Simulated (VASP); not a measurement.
These are r2SCAN meta-GGA, VASP's PBE PAW potentials (set 64) (plane waves; VASP 6.6.1) values and carry that method's errors.

A VASP calculation is set up with these files.

File KPOINTS:
```
kpoints
0
Gamma
  6 6 1
0 0 0
```

File POSCAR:
```
CdF2(111) slab
1.0
  3.8211713848   0.0000000000   0.0000000000
 -1.9105856924   3.3092306717   0.0000000000
  0.0000000000   0.0000000000  24.3987459447
F Cd
6 3
Cartesian
  1.9105876030   1.1030757875   8.2914719700
 -0.0000019106   2.2061548842  11.4182175692
  0.0000000000   0.0000000000   9.8577271240
  0.0000000000   0.0000000000  14.5410188207
  1.9105876030   1.1030757875  12.9805283755
 -0.0000019106   2.2061548842  16.1072739747
 -0.0000019106   2.2061548842   9.0830453693
  0.0000000000   0.0000000000  12.1993729723
  1.9105876030   1.1030757875  15.3157005754
```

**INCAR**
```
SYSTEM = CdF2(111) slab
PREC = Normal
ENCUT = 450
EDIFF = 1E-5
NELM = 100
ALGO = Normal
LREAL = .FALSE.
LASPH = .TRUE.
ISMEAR = 0
SIGMA = 0.05
METAGGA = R2SCAN
LMIXTAU = .TRUE.
LMAXMIX = 4
LWAVE = .TRUE.
LCHARG = .FALSE.
NELMIN = 4
LDIPOL = .TRUE.
IDIPOL = 3
DIPOL = 0.5 0.5 0.5
IBRION = 2
ISIF = 2
NSW = 120
EDIFFG = -0.03
```

POTCAR, in this order: F Cd (PBE.64 set). Program: vasp_std.

The run wrote:

**OSZICAR**
```
...
DAV:  31    -0.100204162965E+03    0.62913E-02   -0.41428E-04   656   0.165E-01    0.122E+00
DAV:  32    -0.100221705429E+03   -0.17542E-01   -0.11994E-03   644   0.287E-01    0.125E+00
DAV:  33    -0.100220722676E+03    0.98275E-03   -0.14918E-05   504   0.294E-02    0.125E+00
DAV:  34    -0.100204447681E+03    0.16275E-01   -0.34255E-04   644   0.155E-01    0.125E+00
DAV:  35    -0.100280218472E+03   -0.75771E-01   -0.30755E-02   644   0.148E+00    0.142E+00
DAV:  36    -0.100283178799E+03   -0.29603E-02   -0.23615E-04   742   0.972E-02    0.144E+00
DAV:  37    -0.100284320952E+03   -0.11422E-02   -0.14727E-05   434   0.349E-02    0.144E+00
DAV:  38    -0.100338350933E+03   -0.54030E-01   -0.19789E-02   644   0.120E+00    0.149E+00
DAV:  39    -0.100337899745E+03    0.45119E-03   -0.11986E-04   742   0.676E-02    0.149E+00
DAV:  40    -0.100338925636E+03   -0.10259E-02   -0.71465E-05   644   0.740E-02    0.148E+00
DAV:  41    -0.100353242095E+03   -0.14316E-01   -0.18490E-03   644   0.375E-01    0.149E+00
DAV:  42    -0.100365589870E+03   -0.12348E-01   -0.89143E-04   658   0.262E-01    0.148E+00
DAV:  43    -0.100370656761E+03   -0.50669E-02   -0.43025E-04   656   0.182E-01    0.148E+00
DAV:  44    -0.100368483008E+03    0.21738E-02   -0.25025E-05   536   0.460E-02    0.148E+00
DAV:  45    -0.100364717578E+03    0.37654E-02   -0.13223E-04   644   0.107E-01    0.147E+00
DAV:  46    -0.100371526453E+03   -0.68089E-02   -0.27256E-04   644   0.151E-01    0.146E+00
DAV:  47    -0.100372052078E+03   -0.52562E-03   -0.19617E-04   644   0.138E-01    0.143E+00
DAV:  48    -0.100368610361E+03    0.34417E-02   -0.16901E-04   644   0.116E-01    0.141E+00
DAV:  49    -0.100369068030E+03   -0.45767E-03   -0.75397E-06   462   0.247E-02    0.142E+00
DAV:  50    -0.100371915000E+03   -0.28470E-02   -0.11054E-04   644   0.102E-01    0.140E+00
DAV:  51    -0.100318265603E+03    0.53649E-01   -0.30069E-02   652   0.162E+00    0.802E-01
DAV:  52    -0.100358491696E+03   -0.40226E-01   -0.16718E-02   644   0.111E+00    0.859E-01
DAV:  53    -0.100370372104E+03   -0.11880E-01   -0.11030E-03   688   0.292E-01    0.793E-01
DAV:  54    -0.100428205862E+03   -0.57834E-01   -0.20041E-02   644   0.114E+00    0.743E-01
DAV:  55    -0.100409793555E+03    0.18412E-01   -0.56007E-03   644   0.599E-01    0.719E-01
DAV:  56    -0.100442131791E+03   -0.32338E-01   -0.17798E-02   644   0.976E-01    0.736E-01
DAV:  57    -0.100437787949E+03    0.43438E-02   -0.38057E-03   644   0.499E-01    0.685E-01
DAV:  58    -0.100429196090E+03    0.85919E-02   -0.30628E-03   644   0.470E-01    0.550E-01
DAV:  59    -0.100444498977E+03   -0.15303E-01   -0.67886E-03   644   0.692E-01    0.414E-01
DAV:  60    -0.100442779088E+03    0.17199E-02   -0.38057E-04   686   0.154E-01    0.360E-01
DAV:  61    -0.100447069676E+03   -0.42906E-02   -0.53177E-03   644   0.454E-01    0.408E-01
DAV:  62    -0.100447037195E+03    0.32482E-04   -0.16720E-04   644   0.988E-02    0.435E-01
DAV:  63    -0.100446591021E+03    0.44617E-03   -0.15339E-04   644   0.102E-01    0.421E-01
DAV:  64    -0.100446672972E+03   -0.81951E-04   -0.88185E-06   438   0.261E-02    0.425E-01
DAV:  65    -0.100447063585E+03   -0.39061E-03   -0.18185E-04   644   0.105E-01    0.433E-01
DAV:  66    -0.100446583514E+03    0.48007E-03   -0.21514E-03   644   0.330E-01    0.352E-01
DAV:  67    -0.100446366953E+03    0.21656E-03   -0.30799E-05   516   0.410E-02    0.350E-01
DAV:  68    -0.100446590463E+03   -0.22351E-03   -0.29233E-05   532   0.496E-02    0.352E-01
DAV:  69    -0.100446891833E+03   -0.30137E-03   -0.18886E-04   644   0.123E-01    0.350E-01
DAV:  70    -0.100446558047E+03    0.33379E-03   -0.63600E-05   636   0.731E-02    0.352E-01
DAV:  71    -0.100426014168E+03    0.20544E-01   -0.10288E-02   644   0.763E-01    0.359E-01
DAV:  72    -0.100425768119E+03    0.24605E-03   -0.11792E-04   736   0.736E-02    0.338E-01
DAV:  73    -0.100423615462E+03    0.21527E-02   -0.71081E-05   644   0.742E-02    0.326E-01
DAV:  74    -0.100421663734E+03    0.19517E-02   -0.61250E-04   644   0.208E-01    0.264E-01
DAV:  75    -0.100419279080E+03    0.23847E-02   -0.21531E-04   656   0.133E-01    0.215E-01
DAV:  76    -0.100391418521E+03    0.27861E-01   -0.94114E-03   644   0.854E-01    0.115E-01
DAV:  77    -0.100394376705E+03   -0.29582E-02   -0.13007E-04   726   0.998E-02    0.980E-02
DAV:  78    -0.100396704198E+03   -0.23275E-02   -0.17324E-04   650   0.118E-01    0.932E-02
DAV:  79    -0.100402239393E+03   -0.55352E-02   -0.19617E-04   644   0.116E-01    0.787E-02
DAV:  80    -0.100401514875E+03    0.72452E-03   -0.19103E-04   644   0.132E-01    0.721E-02
DAV:  81    -0.100396167180E+03    0.53477E-02   -0.61142E-04   644   0.228E-01    0.923E-02
DAV:  82    -0.100394163076E+03    0.20041E-02   -0.40227E-05   640   0.541E-02    0.804E-02
DAV:  83    -0.100393639537E+03    0.52354E-03   -0.12059E-05   440   0.312E-02    0.772E-02
DAV:  84    -0.100390541272E+03    0.30983E-02   -0.17005E-04   644   0.115E-01    0.590E-02
DAV:  85    -0.100390535382E+03    0.58892E-05   -0.19333E-04   644   0.121E-01    0.403E-02
DAV:  86    -0.100390255003E+03    0.28038E-03   -0.33681E-05   582   0.531E-02    0.450E-02
DAV:  87    -0.100390432189E+03   -0.17719E-03   -0.33870E-06   432   0.172E-02    0.455E-02
DAV:  88    -0.100390466581E+03   -0.34392E-04   -0.49755E-06   420   0.209E-02    0.438E-02
DAV:  89    -0.100389768364E+03    0.69822E-03   -0.67720E-06   404   0.242E-02    0.413E-02
DAV:  90    -0.100390043064E+03   -0.27470E-03   -0.88615E-06   420   0.257E-02    0.362E-02
DAV:  91    -0.100390547309E+03   -0.50424E-03   -0.55528E-05   588   0.719E-02    0.475E-02
DAV:  92    -0.100390836794E+03   -0.28948E-03   -0.21106E-05   476   0.421E-02    0.495E-02
DAV:  93    -0.100396519568E+03   -0.56828E-02   -0.44820E-04   644   0.193E-01    0.572E-02
DAV:  94    -0.100400118393E+03   -0.35988E-02   -0.21757E-04   656   0.133E-01    0.609E-02
DAV:  95    -0.100408349377E+03   -0.82310E-02   -0.45501E-04   644   0.195E-01    0.668E-02
DAV:  96    -0.100406644113E+03    0.17053E-02   -0.48144E-05   600   0.680E-02    0.797E-02
DAV:  97    -0.100406621806E+03    0.22306E-04   -0.93554E-07   412   0.913E-03    0.782E-02
DAV:  98    -0.100406396342E+03    0.22546E-03   -0.15187E-06   396   0.121E-02    0.789E-02
DAV:  99    -0.100407063443E+03   -0.66710E-03   -0.17166E-05   460   0.407E-02    0.711E-02
DAV: 100    -0.100408523811E+03   -0.14604E-02   -0.21861E-05   508   0.434E-02
   1 F= -.10040852E+03 E0= -.10040852E+03  d E =-.100409E+03
       N       E                     dE             d eps       ncg     rms          rms(c)
DAV:   1    -0.100409422869E+03   -0.23594E-02   -0.26031E-01   644   0.249E+00    0.115E-01
DAV:   2    -0.100426721915E+03   -0.17299E-01   -0.38551E-03   644   0.435E-01    0.445E-02
DAV:   3    -0.100428660550E+03   -0.19386E-02   -0.25814E-03   644   0.434E-01    0.334E-02
DAV:   4    -0.100431482415E+03   -0.28219E-02   -0.50710E-04   656   0.214E-01    0.138E-02
DAV:   5    -0.100438596348E+03   -0.71139E-02   -0.13958E-03   644   0.325E-01    0.107E-02
DAV:   6    -0.100441290387E+03   -0.26940E-02   -0.44386E-04   644   0.185E-01    0.106E-02
DAV:   7    -0.100443008890E+03   -0.17185E-02   -0.52244E-04   644   0.199E-01    0.814E-03
DAV:   8    -0.100443945212E+03   -0.93632E-03   -0.26189E-04   644   0.142E-01    0.818E-03
DAV:   9    -0.100445203185E+03   -0.12580E-02   -0.70510E-04   644   0.228E-01    0.631E-03
DAV:  10    -0.100445794397E+03   -0.59121E-03   -0.20119E-04   644   0.120E-01    0.626E-03
DAV:  11    -0.100446026765E+03   -0.23237E-03   -0.86338E-04   644   0.248E-01    0.654E-03
DAV:  12    -0.100447238002E+03   -0.12112E-02   -0.71105E-04   644   0.209E-01    0.543E-03
DAV:  13    -0.100447407525E+03   -0.16952E-03   -0.57839E-05   596   0.639E-02    0.564E-03
DAV:  14    -0.100447285159E+03    0.12237E-03   -0.26542E-05   508   0.501E-02    0.833E-03
DAV:  15    -0.100448030761E+03   -0.74560E-03   -0.37270E-04   644   0.129E-01    0.724E-03
DAV:  16    -0.100448254048E+03   -0.22329E-03   -0.20793E-05   554   0.393E-02    0.526E-03
DAV:  17    -0.100448256493E+03   -0.24457E-05   -0.17931E-05   452   0.372E-02
   2 F= -.10044826E+03 E0= -.10044826E+03  d E =-.397327E-01
```

**OUTCAR**
```
------------------------ aborting loop because EDIFF is reached ----------------------------------------
  FORCE on cell =-STRESS in cart. coord.  units (eV):
  Direction    XX          YY          ZZ          XY          YZ          ZX
  --------------------------------------------------------------------------------------
  Total       -5.3407461     -5.3407435     -1.7661792     -0.0000000     -0.0000000     -0.0000000
  in kB      -27.7345712    -27.7345574     -9.1717939     -0.0000000     -0.0000000     -0.0000000
  external PRESSURE =     -21.5469742 kB  Pullay stress =       0.0000000 kB
  volume of cell :      308.53
      direct lattice vectors                 reciprocal lattice vectors
     3.821171385  0.000000000  0.000000000     0.261699856  0.151092520  0.000000000
    -1.910585692  3.309230672  0.000000000     0.000000000  0.302185039  0.000000000
     0.000000000  0.000000000 24.398745945     0.000000000  0.000000000  0.040985713
 POSITION                                       TOTAL-FORCE (eV/Angst)
 -----------------------------------------------------------------------------------
      1.91059      1.10308      8.29139        -0.000000      0.000000     -0.025780
     -0.00000      2.20615     11.41923         0.000000      0.000000     -0.003407
      3.82117      0.00000      9.85875         0.000000     -0.000000     -0.004210
      1.91059      3.30923     14.53999         0.000000      0.000000      0.004210
      1.91059      1.10308     12.97952        -0.000000      0.000000      0.003407
     -0.00000      2.20615     16.10736         0.000000     -0.000000      0.025780
     -0.00000      2.20615      9.07977         0.000000     -0.000000     -0.021597
      3.82117      0.00000     12.19937         0.000000      0.000000      0.000000
      1.91059      1.10308     15.31897         0.000000      0.000000      0.021597
 -----------------------------------------------------------------------------------
    total drift:                                0.000000      0.000000      0.000000
  FREE ENERGIE OF THE ION-ELECTRON SYSTEM (eV)
  ---------------------------------------------------
  free  energy   TOTEN  =      -100.4482564933 eV

  energy  without entropy=     -100.4482564933  energy(sigma->0) =     -100.44825649

 reached required accuracy - stopping structural energy minimisation
```
(Selected blocks of OUTCAR.)

**CONTCAR**
```
CdF2(111) slab
   1.00000000000000
     3.8211713848000000    0.0000000000000000    0.0000000000000000
    -1.9105856924000000    3.3092306717000000    0.0000000000000000
     0.0000000000000000    0.0000000000000000   24.3987459446999999
  F               Cd
     6     3
Direct
     0.6666669999999968    0.3333330000000032    0.3398284057782369
     0.3333330000000032    0.6666669999999968    0.4680253003675486
     1.0000000000000000    0.0000000000000000    0.4040680353419742
     1.0000000000000000    1.0000000000000000    0.5959319646580258
     0.6666669999999968    0.3333330000000032    0.5319746996324514
     0.3333330000000032    0.6666669999999968    0.6601715942217632
     0.3333330000000032    0.6666669999999968    0.3721410202423917
     1.0000000000000000    0.0000000000000000    0.5000000000000000
     0.6666669999999968    0.3333330000000032    0.6278589797576084
```

The cell is held fixed (ISIF = 2), and only the atoms relax. The first ionic step stopped at NELM = 100 without electronic self-consistency, so its energy and forces are unreliable, and most of the energy drop to the second step is electronic convergence, not relaxation. The second step reached EDIFF. Its stress and pressure aren't physical values: along z, a relaxed slab with vacuum should have almost no stress, and the -9 kB printed there points to the incomplete plane-wave basis (Pulay stress), which also affects the in-plane stress. The line "Pullay stress = 0" only means that no correction was set.

The cell is a thin slab with vacuum, built from CdF2 (fluorite): (111) face.
